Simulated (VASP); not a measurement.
Output of a VASP run:

**OSZICAR**
```
...
DAV:   3    -0.206086582627E+02    0.25383E-02   -0.57061E-03   768   0.514E-01    0.170E-01
DAV:   4    -0.206082726316E+02    0.38563E-03   -0.18868E-03   840   0.248E-01    0.103E-01
DAV:   5    -0.206082484321E+02    0.24199E-04   -0.34256E-04   856   0.988E-02    0.412E-02
DAV:   6    -0.206082203514E+02    0.28081E-04   -0.12739E-04   840   0.644E-02    0.109E-02
DAV:   7    -0.206082152662E+02    0.50852E-05   -0.13431E-05   824   0.223E-02    0.745E-03
DAV:   8    -0.206082122609E+02    0.30053E-05   -0.33315E-06   704   0.146E-02    0.272E-03
DAV:   9    -0.206082119846E+02    0.27633E-06   -0.46618E-07   384   0.409E-03
  13 F= -.20608212E+02 E0= -.20608212E+02  d E =-.919537E-03
       N       E                     dE             d eps       ncg     rms          rms(c)
DAV:   1    -0.206158347447E+02   -0.76225E-02   -0.32943E-01   600   0.467E+00    0.641E-01
DAV:   2    -0.206100920935E+02    0.57427E-02   -0.24779E-02   624   0.134E+00    0.299E-01
DAV:   3    -0.206086926453E+02    0.13994E-02   -0.31805E-03   768   0.384E-01    0.126E-01
DAV:   4    -0.206084762413E+02    0.21640E-03   -0.10280E-03   840   0.183E-01    0.768E-02
DAV:   5    -0.206084531026E+02    0.23139E-04   -0.19914E-04   848   0.748E-02    0.305E-02
DAV:   6    -0.206084339747E+02    0.19128E-04   -0.70083E-05   824   0.479E-02    0.810E-03
DAV:   7    -0.206084306667E+02    0.33080E-05   -0.78096E-06   816   0.169E-02    0.562E-03
DAV:   8    -0.206084286901E+02    0.19766E-05   -0.19317E-06   648   0.108E-02    0.209E-03
DAV:   9    -0.206084284866E+02    0.20351E-06   -0.34114E-07   320   0.380E-03
  14 F= -.20608428E+02 E0= -.20608428E+02  d E =-.113604E-02
       N       E                     dE             d eps       ncg     rms          rms(c)
DAV:   1    -0.206097612005E+02   -0.13325E-02   -0.64153E-02   544   0.190E+00    0.216E-01
DAV:   2    -0.206089219628E+02    0.83924E-03   -0.38578E-03   592   0.453E-01    0.102E-01
DAV:   3    -0.206087543385E+02    0.16762E-03   -0.38704E-04   736   0.121E-01    0.589E-02
DAV:   4    -0.206086835398E+02    0.70799E-04   -0.19546E-04   688   0.806E-02    0.234E-02
DAV:   5    -0.206086731270E+02    0.10413E-04   -0.30614E-05   824   0.286E-02    0.152E-02
DAV:   6    -0.206086636651E+02    0.94619E-05   -0.76856E-06   720   0.182E-02    0.375E-03
DAV:   7    -0.206086626668E+02    0.99830E-06   -0.18264E-06   488   0.737E-03
  15 F= -.20608663E+02 E0= -.20608663E+02  d E =-.234180E-03
       N       E                     dE             d eps       ncg     rms          rms(c)
DAV:   1    -0.206165714140E+02   -0.79077E-02   -0.44715E-01   544   0.500E+00    0.575E-01
DAV:   2    -0.206106723819E+02    0.58990E-02   -0.27353E-02   592   0.120E+00    0.271E-01
DAV:   3    -0.206095018296E+02    0.11706E-02   -0.26163E-03   736   0.313E-01    0.156E-01
DAV:   4    -0.206090045509E+02    0.49728E-03   -0.13955E-03   688   0.218E-01    0.600E-02
DAV:   5    -0.206089411355E+02    0.63415E-04   -0.20988E-04   824   0.754E-02    0.394E-02
DAV:   6    -0.206088876043E+02    0.53531E-04   -0.52873E-05   728   0.480E-02    0.101E-02
DAV:   7    -0.206088798424E+02    0.77618E-05   -0.14523E-05   728   0.202E-02    0.592E-03
DAV:   8    -0.206088767671E+02    0.30753E-05   -0.21562E-06   616   0.107E-02    0.360E-03
DAV:   9    -0.206088754312E+02    0.13359E-05   -0.21818E-06   648   0.884E-03    0.101E-03
DAV:  10    -0.206088753704E+02    0.60758E-07   -0.87019E-08   296   0.223E-03
  16 F= -.20608875E+02 E0= -.20608875E+02  d E =-.446884E-03
```

### OUTCAR
```
------------------------ aborting loop because EDIFF is reached ----------------------------------------
  FORCE on cell =-STRESS in cart. coord.  units (eV):
  Direction    XX          YY          ZZ          XY          YZ          ZX
  --------------------------------------------------------------------------------------
  Total       -0.0006492     -0.0006492     -0.0368040      0.0000000      0.0000000     -0.0000000
  in kB       -0.0112553     -0.0112553     -0.6380555      0.0000000      0.0000000     -0.0000000
  external PRESSURE =      -0.2201887 kB  Pullay stress =       0.0000000 kB
  volume of cell :       92.42
      direct lattice vectors                 reciprocal lattice vectors
     1.855391958 -3.213633162  0.000000000     0.269484837 -0.155587142 -0.000000000
     1.855391958  3.213633162  0.000000000     0.269484837  0.155587142  0.000000000
     0.000000000 -0.000000000  7.749700050    -0.000000000 -0.000000000  0.129037252
 POSITION                                       TOTAL-FORCE (eV/Angst)
 -----------------------------------------------------------------------------------
      0.00000      0.00000      0.00000        -0.000000      0.000000      0.000000
      1.85539      1.07121      1.44960         0.000000      0.000000     -0.017544
      1.85539     -1.07121      6.30010         0.000000     -0.000000      0.017544
 -----------------------------------------------------------------------------------
    total drift:                               -0.000000      0.000000      0.000000
  FREE ENERGIE OF THE ION-ELECTRON SYSTEM (eV)
  ---------------------------------------------------
  free  energy   TOTEN  =       -20.6088753704 eV

  energy  without entropy=      -20.6088753704  energy(sigma->0) =      -20.60887537

 reached required accuracy - stopping structural energy minimisation
```
(Selected blocks of OUTCAR.)

POSCAR:
```
ZrS2
1
    1.8531885213    -3.2098166978     0.0000000000
    1.8531885213     3.2098166978     0.0000000000
   -0.0000000000    -0.0000000000     7.0485972195
Zr S
1 2
Direct
  0.0000000000   0.0000000000   0.0000000000
  0.3333330000   0.6666670000   0.2059730737
  0.6666670000   0.3333330000   0.7940269263
```

Write an INCAR and KPOINTS that could have produced this output.

This is not unique; one that fits is the input of the run itself, revPBE GGA, plane waves, VASP's PBE PAW potentials (set 64).

**INCAR**
```
SYSTEM = ZrS2
PREC = Accurate; ENCUT = 520; LREAL = .False.
LASPH = .True.
EDIFF = 1E-6; NELM = 100; ALGO = Normal
LMAXMIX = 4
ISMEAR = 0; SIGMA = 0.05
GGA = RE
IBRION = 2; NSW = 60; ISIF = 3
EDIFFG = -0.02
LWAVE = .False.; LCHARG = .False.
```

KPOINTS:
```
Automatic mesh
0
Gamma
6 6 3
0 0 0
```

POTCAR, in this order: Zr_sv S (PBE.64 set). Program: vasp_std.

Energy and stress use the plane-wave basis of the starting cell. Without a dispersion term in the relaxation, distances and binding between the weakly bound layers, chains or molecules are unreliable, and so is what depends on them.

The compound is ZrS2 in the 1T layered structure. This run relaxes it. Symmetry was kept, so distortions that lower it aren't found. The start is the result of an earlier pass.
